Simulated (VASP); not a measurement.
Band gaps of ZrO₂ (fluorite) from VASP (PAW), without and with spin-orbit coupling. Semilocal levels are at their own relaxed cell, hybrids and mBJ at PBE's; a gap of 0.00 means no gap at that level. Shifts are taken from the gaps before rounding.

The cell of the LDA run:

ZrO2 has the cubic space group Fm-3m (No. 225), the fluorite structure, Pearson symbol cF12. Cell: a = b = c = 5.032 Å, α = β = γ = 90.00°. Zr on 4a is surrounded by 8 O at 2.179 Å (cubic). O on 8c is surrounded by 4 Zr at 2.179 Å (tetrahedral). (Neighbours: up to the widest gap in distance over summed covalent radii, below 1.35, at either atom; cation-cation and far metal-metal contacts left out.)
(The calculation used a cell of 3 atoms; values per cell refer to that cell.)

| level | gap without SOC (eV) | gap with SOC (eV) | shift (eV) |
|---|---|---|---|
| LDA | 3.32 | 3.32 | 0.00 |
| PBE | 3.31 | 3.30 | 0.00 |
| r2SCAN | 3.87 | ___ | ___ |

Q: Fill in the missing entries.

A: 
- r2SCAN, gap with SOC (eV): 3.87
- r2SCAN, shift (eV): 0.00

Only levels that ran to the end are used. Left out are those held back, those with too coarse a band path, GW runs whose mesh misses a band edge, hybrids' fits of cells that aren't cubic and levels without matching references; a question may draw on a part of the rest.

The compound is ZrO2 in the fluorite structure, the high-temperature cubic form, which is unstable at 0 K; the monoclinic form is the stable one.
